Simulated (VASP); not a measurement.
# PrHRh3 (P-6m2) in VASP: notebook, part 2 of 2

VASP 6.6.1. Earlier steps stand in the parts before.

**3. Single point, PBE**

This run uses another cell than the first one, of 16.09 Å³/atom.

Contents of INCAR:

```
PREC = Accurate
ENCUT = 500
EDIFF = 1E-6
ISMEAR = 0
SIGMA = 0.2
LREAL = F
LASPH = T
NELM = 200
ALGO = Normal
ISIF = 2
LWAVE = F
LCHARG = T
GGA = PE
LELF = T
LVHAR = T
NBANDS = 36
GGA_COMPAT = F
LMAXMIX = 6
```

Contents of KPOINTS:

```
Automatic mesh
0
Gamma
  4 4 4
```

Contents of POSCAR:

```
PrHRh3
1.0
    5.7419061316      0.0000000000      0.0000000000
   -2.8709530658      4.9726365761      0.0000000000
    0.0000000000      0.0000000000      2.8173679437
Pr H Rh
1 1 3
Direct
    0.6666666667      0.3333333333      0.5000000000
    0.3333333333      0.6666666667      0.5000000000
    0.1533672799      0.8466327201      0.5000000000
    0.1533672799      0.3067345598      0.5000000000
    0.6932654402      0.8466327201      0.5000000000
```

Potentials or basis: VASP PAW PBE potentials, release 64 (Pr_3, H, Rh_pv), 4f in core.

Command:

```console
$ cat potpaw_PBE.64/Pr_3/POTCAR potpaw_PBE.64/H/POTCAR potpaw_PBE.64/Rh_pv/POTCAR > POTCAR
$ mpirun -np 1 vasp_std > vasp.out
```

OUTCAR:

```text
PREC = Accurate
   ENCUT = 500
   EDIFF = 1E-6
   ISMEAR = 0
   LREAL = F
   LASPH = T
   NELM = 200
   ISIF = 2
   GGA = PE

 ion  position               nearest neighbor table
   1  0.667  0.333  0.500-   5 2.87   4 2.87   3 2.87   3 2.87   5 2.87   4 2.87
   2  0.333  0.667  0.500-   3 1.79   4 1.79   5 1.79
   3  0.153  0.847  0.500-   2 1.79   4 2.64   5 2.64   1 2.87   1 2.87   4 3.10   5 3.10
   4  0.153  0.307  0.500-   2 1.79   3 2.64   5 2.64   1 2.87   1 2.87   5 3.10   3 3.10
   5  0.693  0.847  0.500-   2 1.79   4 2.64   3 2.64   1 2.87   1 2.87   4 3.10   3 3.10

  LATTYP: Found a hexagonal cell.
 ALAT       =     5.7419061316
 C/A-ratio  =     0.4906677119

  Lattice vectors:

 A1 = (   5.7419061316,   0.0000000000,   0.0000000000)
 A2 = (  -2.8709530658,   4.9726365761,   0.0000000000)
 A3 = (   0.0000000000,   0.0000000000,   2.8173679437)

Analysis of symmetry for initial positions (statically):
=====================================================================
 Subroutine PRICEL returns:
 Original cell was already a primitive cell.

 Routine SETGRP: Setting up the symmetry group for a
 hexagonal supercell.

 Subroutine GETGRP returns: Found 12 space group operations
 (whereof 12 operations were pure point group operations)
 out of a pool of 24 trial point group operations.

The static configuration has the point symmetry D_3h.

Analysis of symmetry for dynamics (positions and initial velocities):
=====================================================================
 Subroutine PRICEL returns:
 Original cell was already a primitive cell.

 Routine SETGRP: Setting up the symmetry group for a
 hexagonal supercell.

 Subroutine GETGRP returns: Found 12 space group operations
 (whereof 12 operations were pure point group operations)
[... 111 lines left out ...]
   EFERMI_NEDOS =   21; number of points for ismear=-14 and -15
   IALGO  =     38    algorithm
   IMIX   =      4    mixing-type and parameters
     AMIX     =   0.40;   BMIX     =  1.00
     AMIX_MAG =   1.60;   BMIX_MAG =  1.00
  volume/ion in A,a.u.               =      16.09       108.57
  Fermi-wavevector in a.u.,A,eV,Ry     =   1.459501  2.758057 28.982348  2.130142
  Thomas-Fermi vector in A             =   2.576060
   LORBIT       =      0    0 simple, 1 ext, 2 COOP (PROOUT), +10 PAW based schemes
   GGA     = PE    functional components
   LHFCALC =     F    Hartree Fock is set to
   AEXX    =    0.0000 exact exchange contribution
   IVDW    =     0    specifies the selected vdW correction
   LEPSILON=     F    determine dielectric tensor
   LRPA    =     F    only Hartree local field effects (RPA)
 non-spin polarized calculation
 Gauss-broadening in eV      SIGMA  =   0.20
  energy-cutoff  :      500.00
  volume of cell :       80.44
 maximum number of plane-waves:      2075
 NGX is ok and might be reduce to    42
   NGX = 21   NGY = 21   NGZ = 11

 number of electron      56.9999984 magnetization

 Free energy of the ion-electron system (eV)
  ---------------------------------------------------
  ext. energy  EPLUGINS =         0.00000000
  ---------------------------------------------------
  free energy    TOTEN  =       -28.76707422 eV

  energy without entropy =      -28.62717470  energy(sigma->0) =      -28.69712446

 E-fermi :   6.6911     XC(G=0): -11.9214

 val. band max:        6.6834780849   @ k =   0.5000  -0.0000   0.0000
 cond. band min:       6.6981343690   @ k =   0.5000  -0.0000   0.0000
 fundamental gap:      0.0146562842
 Fermi energy:         6.6911105758

 k-point     1 :       0.0000    0.0000    0.0000
  band No.  band energies     occupation
      1     -39.2783      2.00000
      2     -39.0660      2.00000
      3     -39.0660      2.00000
      4     -38.8739      2.00000
      5     -38.8739      2.00000
      6     -38.8507      2.00000
[... 457 lines left out ...]
     35      11.5141      0.00000
     36      12.2564      0.00000

------------------------ aborting loop because EDIFF is reached ----------------------------------------

  FORCE on cell =-STRESS in cart. coord.  units (eV):
  Direction    XX          YY          ZZ          XY          YZ          ZX
  --------------------------------------------------------------------------------------
  -------------------------------------------------------------------------------------
  Total       -0.0853394     -0.0853394      0.0665234      0.0000000      0.0000000      0.0000000
  in kB       -1.6997065     -1.6997065      1.3249470      0.0000000      0.0000000      0.0000000
  external PRESSURE =      -0.6914887 kB  Pullay stress =       0.0000000 kB

 VOLUME and BASIS-vectors are now :
 -----------------------------------------------------------------------------
  energy-cutoff  :      500.00
  volume of cell :       80.44
      direct lattice vectors                 reciprocal lattice vectors
     5.741906132  0.000000000  0.000000000     0.174158194  0.100550280  0.000000000
    -2.870953066  4.972636576  0.000000000     0.000000000  0.201100560  0.000000000
     0.000000000  0.000000000  2.817367944     0.000000000  0.000000000  0.354941215

 POSITION                                       TOTAL-FORCE (eV/Angst)
 -----------------------------------------------------------------------------------
      2.87095      1.65755      1.40868        -0.000000      0.000000     -0.000000
     -0.00000      3.31509      1.40868        -0.000000      0.000000     -0.000000
     -1.55002      4.21000      1.40868         0.003453     -0.001994     -0.000000
      0.00000      1.52528      1.40868         0.000000      0.003988      0.000000
      1.55002      4.21000      1.40868        -0.003453     -0.001994     -0.000000
 -----------------------------------------------------------------------------------
    total drift:                               -0.000000      0.000000      0.000000

  FREE ENERGIE OF THE ION-ELECTRON SYSTEM (eV)
  ---------------------------------------------------
  free  energy   TOTEN  =       -28.7670742217 eV

  energy  without entropy=      -28.6271746952  energy(sigma->0) =      -28.69712446
```

stdout:

```text
POSCAR found type information on POSCAR PrH Rh
 POSCAR found :  3 types and       5 ions
 scaLAPACK will be used
 LDA part: xc-table for (Slater+PW92), standard interpolation
 POSCAR, INCAR and KPOINTS ok, starting setup
 FFT: planning ... GRIDC
 FFT: planning ... GRID_SOFT
 FFT: planning ... GRID
 WAVECAR not read
 entering main loop
```

Wall time 18 s (1 thread of Intel Xeon 6975P-C (Granite Rapids), shared host); peak memory 0.21 GiB.

Results:

| Quantity | Value |
| --- | --- |
| Free energy | -28.7671 eV |
| Pressure | -0.1 GPa |
| Largest force | 0.004 eV/Å |
| Band gap on the k mesh | zero (an odd number of electrons rules out a gap without spin polarisation) |

Forces on the atoms (eV/Å):
```
Pr   0.000  0.000  0.000
H    0.000  0.000  0.000
Rh   0.003 -0.002  0.000
Rh   0.000  0.004  0.000
Rh  -0.003 -0.002  0.000
```

Stress tensor (GPa, compression positive):
```
-0.17  0.00  0.00
 0.00 -0.17  0.00
 0.00  0.00  0.13
```

Caveat: the k points lie up to 0.56 Å⁻¹ apart, too coarse for converged energies and pressures of a metal; spin-orbit coupling is left out, which moves the levels of the heavy elements; the 4f electrons are frozen in the core, so they carry no moment and show no levels. Spin polarisation is off, so any magnetic state and its effect on volume and gap are missing.

**4. Relaxation of cell and atoms, PBE**

This run uses another cell than the first one, of 17.18 Å³/atom.

Contents of INCAR:

```
SYSTEM = PrHRh3
PREC = Accurate
ENCUT = 500
EDIFF = 1E-7
ISMEAR = 0
SIGMA = 0.2
LREAL = .False.
LASPH = .True.
NELM = 200
ALGO = Normal
ISIF = 3
LWAVE = .False.
LCHARG = .False.
GGA = PE
IBRION = 2
NSW = 36
EDIFFG = -0.08
GGA_COMPAT = .False.
NELMIN = 4
LMAXMIX = 6
```

Contents of KPOINTS:

```
Automatic mesh
0
Gamma
  5 5 3
  0 0 0
```

Contents of POSCAR:

```
PrHRh3
1.0
    4.1137741200      0.0000000000      0.0000000000
   -2.0568870600      3.5626328900      0.0000000000
    0.0000000000      0.0000000000      5.8599641300
Pr H Rh
1 1 3
Direct
    0.6666666700      0.3333333300      0.5000000000
    0.3333333300      0.6666666700      0.0000000000
    0.0000000000      0.0000000000      0.2578868500
    0.0000000000      0.0000000000      0.7421131500
    0.3333333300      0.6666666700      0.5000000000
```

Command:

```console
$ cat potpaw_PBE.64/Pr_3/POTCAR potpaw_PBE.64/H/POTCAR potpaw_PBE.64/Rh_pv/POTCAR > POTCAR
$ mpirun -np 1 vasp_std > vasp.out
```

Wall time 4 min (1 thread of Intel Xeon Platinum 8559C (Emerald Rapids), shared host); peak memory 0.22 GiB.

Results (log left out):

```yaml
Free_energy: -27.5197 eV
Relaxed_volume: 18.52 Å³/atom
Relaxed_cell: a = 4.774 Å, b = 4.774 Å, c = 4.692 Å, α = 90.00°, β = 90.00°, γ = 120.00°
Space_group_after_relaxing_to_0.1_Å: P-6m2 (No. 187)
Pressure_after_relaxing: 0.0 GPa
Largest_force_after_relaxing: 0.047 eV/Å
Band_gap_on_the_k_mesh: zero (an odd number of electrons rules out a gap without spin polarisation)
```

Forces in eV/Å, atoms in the order of the input:
```
Pr   0.000  0.000  0.000
H    0.000  0.000  0.000
Rh   0.000  0.000 -0.047
Rh   0.000  0.000  0.047
Rh   0.000  0.000  0.000
```

Final structure:
```xyz
5
Lattice="4.7740 0.0000 0.0000 -2.3870 4.1344 0.0000 0.0000 0.0000 4.6917" Properties=species:S:1:pos:R:3 pbc="T T T"
Pr    2.3870    1.3781    2.3459
H     0.0000    2.7563    4.6917
Rh    4.7740    0.0000    1.1439
Rh    0.0000    0.0000    3.5478
Rh    0.0000    2.7563    2.3459
```

Levels at points of the mesh, in eV from the Fermi level:
| k point | band 26 | band 27 | band 28 | band 29 | band 30 | band 31 |
| --- | --- | --- | --- | --- | --- | --- |
| (0.00, 0.00, 0.00) | -0.38 | -0.38 | 0.58 | 0.58 | 0.86 | 0.89 |

Caveat: the electronic state changed during the relaxation; a cell axis changed by over 15 % at a fixed basis, so the end point is rough; spin-orbit coupling is left out, which moves the levels of the heavy elements; the 4f electrons are frozen in the core, so they carry no moment and show no levels; the relaxation stopped at a loose force limit of 0.08 eV/Å, so its end isn't a converged minimum. Spin polarisation is off, so any magnetic state and its effect on volume and gap are missing.

**5. Relaxation of cell and atoms, PBE**

This run uses another cell than the first one, of 15.69 Å³/atom.

Contents of INCAR:

```
SYSTEM = PrHRh3
PREC = Accurate
ENCUT = 500
EDIFF = 1E-7
ISMEAR = 0
SIGMA = 0.2
LREAL = .FALSE.
LASPH = .TRUE.
NELM = 200
ALGO = Normal
ISIF = 3
LWAVE = .FALSE.
LCHARG = .FALSE.
GGA = PE
IBRION = 2
NSW = 36
EDIFFG = -0.08
GGA_COMPAT = .FALSE.
NELMIN = 4
LMAXMIX = 6
```

Contents of KPOINTS:

```
Automatic mesh
0
G
  4 4 4
  0 0 0
```

Contents of POSCAR:

```
PrHRh3
1.0
    4.7069996800      0.0000000000      0.0000000000
   -2.3534998400      4.0763813000      0.0000000000
    0.0000000000      0.0000000000      4.0884216900
Pr H Rh
1 1 3
Direct
    0.6666666700      0.3333333300      0.5000000000
    0.3333333300      0.6666666700      0.5000000000
    0.1432795300      0.8567204700      0.5000000000
    0.1432795300      0.2865590600      0.5000000000
    0.7134409400      0.8567204700      0.5000000000
```

Command:

```console
$ cat potpaw_PBE.64/Pr_3/POTCAR potpaw_PBE.64/H/POTCAR potpaw_PBE.64/Rh_pv/POTCAR > POTCAR
$ mpirun -np 1 vasp_std > vasp.out
```

It took 8.9 min on 1 thread of Intel Xeon Platinum 8559C (Emerald Rapids), shared host; peak memory 0.23 GiB.

It converged, with:

| Item | Value |
| --- | --- |
| Free energy | -28.6948 eV |
| Relaxed volume | 16.02 Å³/atom |
| Relaxed cell | a = 5.725 Å, b = 5.725 Å, c = 2.823 Å, α = 90.00°, β = 90.00°, γ = 120.00° |
| Space group after relaxing (to 0.1 Å) | P-6m2 (No. 187) |
| Pressure after relaxing | 0.0 GPa |
| Largest force after relaxing | 0.073 eV/Å |
| Band gap on the k mesh | zero (an odd number of electrons rules out a gap without spin polarisation) |

Forces on the atoms (eV/Å):
```
Pr   0.000  0.000  0.000
H    0.000  0.000  0.000
Rh   0.063 -0.036  0.000
Rh   0.000  0.073  0.000
Rh  -0.063 -0.036  0.000
```

Final structure:
```xyz
5
Lattice="5.7245 0.0000 0.0000 -2.8623 4.9576 0.0000 0.0000 0.0000 2.8228" Properties=species:S:1:pos:R:3 pbc="T T T"
Pr    2.8623    1.6525    1.4114
H     0.0000    3.3051    1.4114
Rh   -1.5475    4.1985    1.4114
Rh    0.0000    1.5181    1.4114
Rh    1.5475    4.1985    1.4114
```

Levels at points of the mesh, in eV from the Fermi level:
```tsv
k point	band 26	band 27	band 28	band 29	band 30	band 31
(0.00, 0.00, 0.00)	-0.79	0.03	0.24	0.47	0.47	0.89
(0.50, 0.00, 0.00)	-0.56	-0.52	-0.19	-0.02	-0.01	0.13
(0.00, 0.00, 0.50)	0.53	1.00	1.04	1.29	1.29	1.89
(0.50, 0.00, 0.50)	-0.68	-0.65	-0.52	1.25	1.39	2.60
```

Caveat: the k points lie up to 0.56 Å⁻¹ apart in the final cell, too coarse for converged energies and pressures of a metal; the electronic state changed during the relaxation; a cell axis changed by over 15 % at a fixed basis, so the end point is rough; spin-orbit coupling is left out, which moves the levels of the heavy elements; the 4f electrons are frozen in the core, so they carry no moment and show no levels; the relaxation stopped at a loose force limit of 0.08 eV/Å, so its end isn't a converged minimum.

**6. Summary**

| task | cell | k mesh | gap on the mesh (eV) | pressure (GPa) | relaxed volume (Å³/atom) | largest force (eV/Å) |
| --- | --- | --- | --- | --- | --- | --- |
| single point | a = 4.787, b = 4.787, c = 4.682 Å, angles 90.0, 90.0, 120.0°, 5 atoms, atomic positions A | 5 × 5 × 3 | none | 0.2 | - | 0.06 |
| single point | a = 5.742, b = 5.742, c = 2.817 Å, angles 90.0, 90.0, 120.0°, 5 atoms, atomic positions B | 4 × 4 × 4 | none | -0.1 | - | - |
| relaxation of cell and atoms | relaxed from a = 4.114, b = 4.114, c = 5.860 Å, angles 90.0, 90.0, 120.0°, 5 atoms, atomic positions C | 5 × 5 × 3 | none | 0.0 | 18.52 | 0.05 |
| relaxation of cell and atoms | relaxed from a = 4.707, b = 4.707, c = 4.088 Å, angles 90.0, 90.0, 120.0°, 5 atoms, atomic positions D | 4 × 4 × 4 | none | 0.0 | 16.02 | 0.07 |

Alike in all rows: level PBE; potentials or basis VASP PAW PBE potentials, release 64 (Pr_3, H, Rh_pv), 4f in core; no spin polarisation; cutoff (eV) 500; smearing gaussian 0.2 eV.

Caveats: some runs use coarse meshes; spin-orbit coupling is left out, which moves the levels of the heavy elements; the 4f electrons are frozen in the core, so they carry no moment and show no levels; the electronic state changed during the relaxation (at least some runs); a cell axis changed by over 15 % at a fixed basis, so the end point is rough (at least some runs); the relaxation stopped at a loose force limit of 0.08 eV/Å, so its end isn't a converged minimum (at least some runs).

Absolute energies hang on the potentials; compare differences alone.
